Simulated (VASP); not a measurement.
# YTl3In3BRh3 (an interface model) in VASP: a series of runs

One crystal, YTl3In3BRh3 (an interface model), is run at these levels: LDA; tasks: single point.

All numbers are computed with VASP 6.6.1; they aren't measurements. Logs are shortened: lines on timing, memory, paths and dates and some standing lists are left out, and cuts for length are marked.

## 1. The crystal as given

The cell holds a interface, 11 atoms: a = 3.949 Å, b = 3.905 Å, c = 15.457 Å, α = 90.05°, β = 93.04°, γ = 90.07°.

The cell was built by a generator and needn't be a form met in nature.

## 2. Single point, LDA

INCAR reads:

```
SYSTEM = YTl3In3BRh3
  PREC = Accurate
  ENCUT = 520
  EDIFF = 1E-7
  ISMEAR = 0
  SIGMA = 0.1
  LREAL = .FALSE.
  LASPH = .TRUE.
  NELM = 100
  ALGO = Fast
  ISIF = 2
  LWAVE = .FALSE.
  LCHARG = .FALSE.
  NBANDS = 80
```

KPOINTS reads:

```
regular mesh
0
G
  4 4 1
  0 0 0
```

POSCAR reads:

```
YTl3In3BRh3
1.0
   -3.9472990000     -0.0025260000      0.1040660000
    0.0025260000      3.9050860000      0.0016880000
    0.4125300000     -0.0066900000    -15.4512600000
Y Rh B Tl In
1 3 1 3 3
Direct
    0.7341914335      0.7073046013      0.9238757419
    0.2743860773      0.1833484077      0.9314201401
    0.2346296959      0.6715451677      0.7751805705
    0.7561518613      0.1876257716      0.7871052854
    0.2805978545      0.1714805994      0.7945736565
    0.9261877409      0.4916721130      0.5332338978
    0.9091271525      0.4778076705      0.3127936340
    0.9851116230      0.5068560914      0.0994371462
    0.4327836520      0.0148913936      0.6376623784
    0.4445673276      0.0129570904      0.4178737019
    0.4295362591      0.9749115408      0.1970703212
```

Potentials or basis: VASP PAW LDA potentials, release 64 (Y_sv, Rh_pv, B, Tl_d, In_d).

Command:

```console
> cat potpaw_LDA.64/Y_sv/POTCAR potpaw_LDA.64/Rh_pv/POTCAR potpaw_LDA.64/B/POTCAR potpaw_LDA.64/Tl_d/POTCAR potpaw_LDA.64/In_d/POTCAR > POTCAR
> mpirun -np 1 vasp_std > vasp.out
```

OUTCAR:

```text
SYSTEM = YTl3In3BRh3
   PREC = Accurate
   ENCUT = 520
   EDIFF = 1E-7
   ISMEAR = 0
   LREAL = .FALSE.
   LASPH = .TRUE.
   NELM = 100
   ISIF = 2

 ion  position               nearest neighbor table
   1  0.734  0.707  0.924-   2 2.61   2 2.74   2 2.83   4 2.83   4 2.93   8 2.95   3 2.95   2 2.96
                             3 3.11   5 3.18   8 4.19   8 4.22
   2  0.274  0.183  0.931-   5 2.12   1 2.61   1 2.74   1 2.83   4 2.95   1 2.96   4 3.01   3 3.08
                             3 3.13   8 3.16
   3  0.235  0.672  0.775-   5 1.98   5 1.98   9 2.67   4 2.68   4 2.78   4 2.80   4 2.88   1 2.95
                             2 3.08   1 3.11   2 3.13   9 3.45
   4  0.756  0.188  0.787-   5 1.89   5 2.07   9 2.67   3 2.68   3 2.78   3 2.80   1 2.83   3 2.88
                             1 2.93   2 2.95   2 3.01   9 3.69
   5  0.281  0.171  0.795-   4 1.89   3 1.98   3 1.98   4 2.07   2 2.12   9 2.60   1 3.18
   6  0.926  0.492  0.533-   9 3.12  10 3.15   9 3.19   9 3.23  10 3.26   9 3.30  10 3.35   7 3.40
                            10 3.45
   7  0.909  0.478  0.313-  10 3.10  10 3.17  11 3.20  11 3.20  10 3.27   8 3.33  10 3.33  11 3.40
                             6 3.40  11 3.42
   8  0.985  0.507  0.099-  11 2.90   1 2.95  11 3.07   2 3.16  11 3.28   7 3.33  11 3.43   1 4.19
                             1 4.22
   9  0.433  0.015  0.638-   5 2.60   4 2.67   3 2.67   6 3.12   6 3.19   6 3.23   6 3.30  10 3.40
                             3 3.45   4 3.69
  10  0.445  0.013  0.418-   7 3.10   6 3.15   7 3.17   6 3.26   7 3.27   7 3.33   6 3.35   9 3.40
                            11 3.41   6 3.45
  11  0.430  0.975  0.197-   8 2.90   8 3.07   7 3.20   7 3.20   8 3.28   7 3.40  10 3.41   7 3.42
                             8 3.43

  LATTYP: Found a triclinic cell.
 ALAT       =     3.9486713599
 B/A-ratio  =     3.9884304918
 C/A-ratio  =     0.9889623182
 COS(alpha) =     0.0011515895
 COS(beta)  =     0.0012749404
 COS(gamma) =     0.1986840838

  Lattice vectors:

 A1 = (  -3.9472990000,  -0.0025260000,   0.1040660000)
 A2 = (  -3.5347690000,  -0.0092160000, -15.3471940000)
 A3 = (  -0.0025260000,  -3.9050860000,  -0.0016880000)

Analysis of symmetry for initial positions (statically):
=====================================================================
 Subroutine PRICEL returns:
 Original cell was already a primitive cell.

 Routine SETGRP: Setting up the symmetry group for a
 triclinic supercell.

 Subroutine GETGRP returns: Found  1 space group operations
 (whereof  1 operations were pure point group operations)
 out of a pool of  2 trial point group operations.

The static configuration has the point symmetry C_1 .
[... 130 lines left out ...]
   EFERMI =   0.00;   METHOD = LEGACY
   ISMEAR =     0;   SIGMA  =   0.10  broadening in eV -4-tet -1-fermi 0-gaus
   EFERMI_NEDOS =   21; number of points for ismear=-14 and -15
   IALGO  =     68    algorithm
   IMIX   =      4    mixing-type and parameters
     AMIX     =   0.40;   BMIX     =  1.00
     AMIX_MAG =   1.60;   BMIX_MAG =  1.00
  volume/ion in A,a.u.               =      21.64       146.01
  Fermi-wavevector in a.u.,A,eV,Ry     =   1.361817  2.573462 25.232637  1.854547
  Thomas-Fermi vector in A             =   2.488361
   LORBIT       =      0    0 simple, 1 ext, 2 COOP (PROOUT), +10 PAW based schemes
   GGA     = CA    functional components
   LHFCALC =     F    Hartree Fock is set to
   AEXX    =    0.0000 exact exchange contribution
   IVDW    =     0    specifies the selected vdW correction
   LEPSILON=     F    determine dielectric tensor
   LRPA    =     F    only Hartree local field effects (RPA)
 non-spin polarized calculation
 RMM-DIIS sequential band-by-band and
 Gauss-broadening in eV      SIGMA  =   0.10
  energy-cutoff  :      520.00
  volume of cell :      238.01
 maximum number of plane-waves:      6429
 NGX is ok and might be reduce to    30
   NGX = 15   NGY = 15   NGZ = 57

 number of electron     137.0000007 magnetization

 Free energy of the ion-electron system (eV)
  ---------------------------------------------------
  ext. energy  EPLUGINS =         0.00000000
  ---------------------------------------------------
  free energy    TOTEN  =       -59.58291662 eV

  energy without entropy =      -59.56320985  energy(sigma->0) =      -59.57306323

 E-fermi :   7.0021     XC(G=0): -11.2005

 val. band max:        6.9964669193   @ k =   0.2500   0.5000   0.0000
 cond. band min:       7.2181859298   @ k =  -0.2500   0.2500  -0.0000
 fundamental gap:      0.2217190104
 Fermi energy:         7.0020522011

 k-point     1 :       0.0000    0.0000    0.0000
  band No.  band energies     occupation
      1     -39.2298      2.00000
      2     -39.0872      2.00000
      3     -38.6067      2.00000
      4     -38.5063      2.00000
      5     -38.4785      2.00000
      6     -38.4284      2.00000
[... 819 lines left out ...]
     79       9.5732      0.00000
     80       9.8880      0.00000

------------------------ aborting loop because EDIFF is reached ----------------------------------------

  FORCE on cell =-STRESS in cart. coord.  units (eV):
  Direction    XX          YY          ZZ          XY          YZ          ZX
  --------------------------------------------------------------------------------------
  -------------------------------------------------------------------------------------
  Total        3.9702234      4.1228367     -3.4274118     -0.0978898      1.0316916      1.7609531
  in kB       26.7261911     27.7535318    -23.0721680     -0.6589606      6.9449960     11.8541364
  external PRESSURE =      10.4691850 kB  Pullay stress =       0.0000000 kB

 VOLUME and BASIS-vectors are now :
 -----------------------------------------------------------------------------
  energy-cutoff  :      520.00
  volume of cell :      238.01
      direct lattice vectors                 reciprocal lattice vectors
    -3.947299000 -0.002526000  0.104066000    -0.253516343  0.000166913 -0.006768653
     0.002526000  3.905086000  0.001688000    -0.000166912  0.256076464 -0.000115331
     0.412530000 -0.006690000-15.451260000    -0.001707480  0.000029100 -0.064765241

 POSITION                                       TOTAL-FORCE (eV/Angst)
 -----------------------------------------------------------------------------------
     -2.51516      2.75405    -14.19745        -0.339643     -0.180018      0.745941
     -0.69838      0.70907    -14.36275         0.862089      0.659264      0.275042
     -0.60467      2.61666    -11.95197         0.174616      0.258550      0.322035
     -2.65958      0.72552    -12.08276        -1.249210     -0.013308     -0.174296
     -0.77938      0.66362    -12.24767         1.217188     -0.224603     -0.967609
     -3.43472      1.91412     -8.14192         0.043653      0.168668     -0.299785
     -3.45835      1.86149     -4.73764        -0.096822      0.099031      0.032696
     -3.84623      1.97616     -1.43306        -0.205834     -0.618150      0.184715
     -1.44523      0.05279     -9.80762        -0.152458     -0.092043     -0.043323
     -1.58242      0.04668     -6.41039         0.081498     -0.217162     -0.067983
     -1.61175      3.80471     -2.99864        -0.335078      0.159770     -0.007434
 -----------------------------------------------------------------------------------
    total drift:                               -0.001495      0.000103     -0.001376

  FREE ENERGIE OF THE ION-ELECTRON SYSTEM (eV)
  ---------------------------------------------------
  free  energy   TOTEN  =       -59.5829166195 eV

  energy  without entropy=      -59.5632098504  energy(sigma->0) =      -59.57306323
```

OSZICAR:

```text
N       E                     dE             d eps       ncg     rms          rms(c)
DAV:   1     0.180189027537E+04    0.18019E+04   -0.69066E+04  1600   0.205E+03
DAV:   2     0.168660755708E+03   -0.16332E+04   -0.15891E+04  1664   0.621E+02
DAV:   3    -0.459407879106E+02   -0.21460E+03   -0.20335E+03  1720   0.218E+02
[... 32 lines left out ...]
RMM:  36    -0.595829163123E+02   -0.99011E-07   -0.39286E-06  1640   0.313E-03    0.123E-02
RMM:  37    -0.595829164683E+02   -0.15598E-06   -0.26454E-06  1469   0.271E-03    0.112E-02
RMM:  38    -0.595829164091E+02    0.59172E-07   -0.25843E-06  1764   0.336E-03    0.604E-03
RMM:  39    -0.595829164592E+02   -0.50157E-07   -0.18051E-06  1728   0.285E-03    0.229E-03
RMM:  40    -0.595829165542E+02   -0.95013E-07   -0.11378E-06  1349   0.209E-03    0.202E-03
RMM:  41    -0.595829166195E+02   -0.65207E-07   -0.83730E-07  1276   0.200E-03
   1 F= -.59582917E+02 E0= -.59573063E+02  d E =-.197068E-01
```

Wall time 17 min (1 thread of Intel Xeon Platinum 8259CL at 2.50GHz (Skylake/Cascade Lake), shared host); peak memory 0.38 GiB.

What came out:

- Free energy: -59.5829 eV
- Pressure: 1.0 GPa
- Largest force: 1.571 eV/Å
- Band gap on the k mesh: none (metal or under the smearing width)

Forces on the atoms (eV/Å):
```
Y   -0.340 -0.180  0.746
Rh   0.862  0.659  0.275
Rh   0.175  0.259  0.322
Rh  -1.249 -0.013 -0.174
B    1.217 -0.225 -0.968
Tl   0.044  0.169 -0.300
Tl  -0.097  0.099  0.033
Tl  -0.206 -0.618  0.185
In  -0.152 -0.092 -0.043
In   0.081 -0.217 -0.068
In  -0.335  0.160 -0.007
```

Levels at points of the mesh, in eV from the Fermi level:
```
           k point  band 65  band 66  band 67  band 68  band 69  band 70  band 71  band 72
(0.00, 0.00, 0.00)     0.40     0.78     0.84     0.98     1.09     1.32     1.46     1.82
(0.50, 0.00, 0.00)    -0.97    -0.85    -0.75    -0.65     0.27     0.77     1.43     2.20
(0.00, 0.50, 0.00)    -0.93    -0.85    -0.73    -0.60     0.27     0.77     1.46     1.92
(0.50, 0.50, 0.00)    -1.43    -1.30    -0.90    -0.48    -0.40    -0.19     0.24     0.49
```

Caveat: the k mesh is coarse (spacing up to 0.40 Å⁻¹), so the values aren't converged. Spin-orbit coupling is left out, which matters for the levels of Tl.

## 3. Single point, LDA

INCAR reads:

```
SYSTEM = YTl3In3BRh3
PREC = Accurate ; ENCUT = 520
EDIFF = 1E-7 ; ISMEAR = 0
SIGMA = 0.1 ; LREAL = .False.
LASPH = .True. ; NELM = 100
ALGO = Fast ; ISIF = 2
LWAVE = .False. ; LCHARG = .False.
GGA = CA ; NBANDS = 80
```

KPOINTS reads:

```
Automatic mesh
0
Gamma
  4 4 1
  0 0 0
```

POSCAR reads:

```
YTl3In3BRh3
1.0
   -3.9472990000     -0.0025260000      0.1040660000
    0.0025260000      3.9050860000      0.0016880000
    0.4125300000     -0.0066900000    -15.4512600000
Y Rh B Tl In
1 3 1 3 3
Direct
    0.7403504598      0.7119284709      0.9217906531
    0.2781469658      0.1810147570      0.9323758189
    0.2305932786      0.6734405261      0.7743933950
    0.7614723977      0.1756865684      0.7887413030
    0.2562974073      0.0958464216      0.8091348301
    0.9187601544      0.4893033411      0.5333092342
    0.9047634031      0.4752557025      0.3116529228
    0.9889938406      0.5076753581      0.0989140425
    0.4274056879      0.0139040755      0.6369183400
    0.4550282588      0.0230699714      0.4158177982
    0.4395125722      0.9678271955      0.1968942991
```

Potentials or basis: VASP PAW LDA potentials, release 64 (Y_sv, Rh_pv, B, Tl_d, In_d).

Command:

```console
> cat potpaw_LDA.64/Y_sv/POTCAR potpaw_LDA.64/Rh_pv/POTCAR potpaw_LDA.64/B/POTCAR potpaw_LDA.64/Tl_d/POTCAR potpaw_LDA.64/In_d/POTCAR > POTCAR
> mpirun -np 1 vasp_std > vasp.out
```

Wall time 19 min (1 thread of Intel Xeon Platinum 8259CL at 2.50GHz (Skylake/Cascade Lake), shared host); peak memory 0.37 GiB.

The run converged. Its results:

| Item | Value |
| --- | --- |
| Free energy | -59.1649 eV |
| Pressure | 2.6 GPa |
| Largest force | 5.622 eV/Å |
| Band gap on the k mesh | none (metal or under the smearing width) |

Forces on the atoms (eV/Å):
```
Y   -0.344 -0.527  0.419
Rh   0.715  1.219 -1.351
Rh  -0.237 -5.326  1.785
Rh   1.233  0.835  0.259
B   -0.732  4.190 -0.688
Tl   0.010  0.212 -0.290
Tl  -0.213  0.136  0.038
Tl  -0.166 -0.591  0.201
In  -0.169 -0.040 -0.285
In   0.168 -0.308 -0.139
In  -0.263  0.199  0.051
```

Stress tensor (GPa, compression positive):
```
 1.69 -0.09  1.27
-0.09  5.62 -1.24
 1.27 -1.24  0.60
```

Levels at points of the mesh, in eV from the Fermi level:
```
           k point  band 66  band 67  band 68  band 69  band 70  band 71
(0.00, 0.00, 0.00)     0.79     0.93     1.01     1.46     1.53     1.84
(0.50, 0.00, 0.00)    -0.98    -0.79    -0.69     0.27     0.78     1.38
(0.00, 0.50, 0.00)    -0.89    -0.78    -0.63     0.21     0.73     1.23
(0.50, 0.50, 0.00)    -1.36    -1.00    -0.59    -0.53    -0.25     0.19
```

Caveat: the k mesh is coarse (spacing up to 0.40 Å⁻¹), so the values aren't converged. Spin-orbit coupling is left out, which matters for the levels of Tl.

(Part 1 of 2 ends here.)
